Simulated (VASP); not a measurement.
A convergence study with VASP on In (bct): a few settings are varied, all else stays as given below, so the limit is that of these other settings. The cell's lengths are 1 % over those of the tabulated start, so it is off equilibrium.

```yaml
crystal:
  lattice:
    - [-1.64125, 1.64125, 2.49975]
    - [1.64125, -1.64125, 2.49975]
    - [1.64125, 1.64125, -2.49975]
  atoms:
    - { symbol: In, position: [0.00000, 0.00000, 0.00000] }
```

Computed with PBE GGA, VASP's PBE PAW potentials (set 64) (plane waves; VASP). The last row used: ADDGRID = .TRUE., 500 eV cut-off, 17×17×17 Γ-centred mesh, first-order Methfessel-Paxton smearing of 0.10 eV, potentials In_d.

| setting | E (eV/atom) | pressure (GPa) | plane waves |
|---|---|---|---|
| ADDGRID = unset, ENCUT = 200, PREC = Low | -2.4536 | -19.92 | 182 |
| ADDGRID = unset, ENCUT = 200, PREC = Normal | -2.4533 | -19.83 | 182 |
| ADDGRID = .TRUE., ENCUT = 200, PREC = Normal | -2.4525 | -19.86 | 182 |
| ADDGRID = .TRUE., ENCUT = 200, PREC = Accurate | -2.4510 | -19.72 | 182 |
| ADDGRID = unset, ENCUT = 300, PREC = Low | -2.5593 | 0.22 | 337 |
| ADDGRID = unset, ENCUT = 300, PREC = Normal | -2.5577 | 0.25 | 337 |
| ADDGRID = .TRUE., ENCUT = 300, PREC = Normal | -2.5577 | (withheld) | 337 |
| ADDGRID = .TRUE., ENCUT = 300, PREC = Accurate | -2.5572 | 0.24 | 337 |
| ADDGRID = unset, ENCUT = 400, PREC = Low | -2.5589 | 0.61 | 505 |
| ADDGRID = unset, ENCUT = 400, PREC = Normal | -2.5573 | 0.67 | 505 |
| ADDGRID = .TRUE., ENCUT = 400, PREC = Normal | -2.5572 | 0.67 | 505 |
| ADDGRID = .TRUE., ENCUT = 400, PREC = Accurate | -2.5572 | 0.67 | 505 |
| ADDGRID = unset, ENCUT = 500, PREC = Low | -2.5573 | 0.74 | 705 |
| ADDGRID = unset, ENCUT = 500, PREC = Normal | -2.5572 | 0.71 | 705 |
| ADDGRID = .TRUE., ENCUT = 500, PREC = Normal | -2.5572 | 0.70 | 705 |
| ADDGRID = .TRUE., ENCUT = 500, PREC = Accurate | -2.5572 | 0.70 | 705 |

Task: Some entries are withheld; supply them.

Result: 
- ADDGRID = .TRUE., ENCUT = 300, PREC = Normal, pressure (GPa): 0.27

Left out are rungs that failed or repeat a setting and relaxations that didn't move; long series are thinned to 24 rows.

The compound is In in the bct structure. The cell was not relaxed at this level.
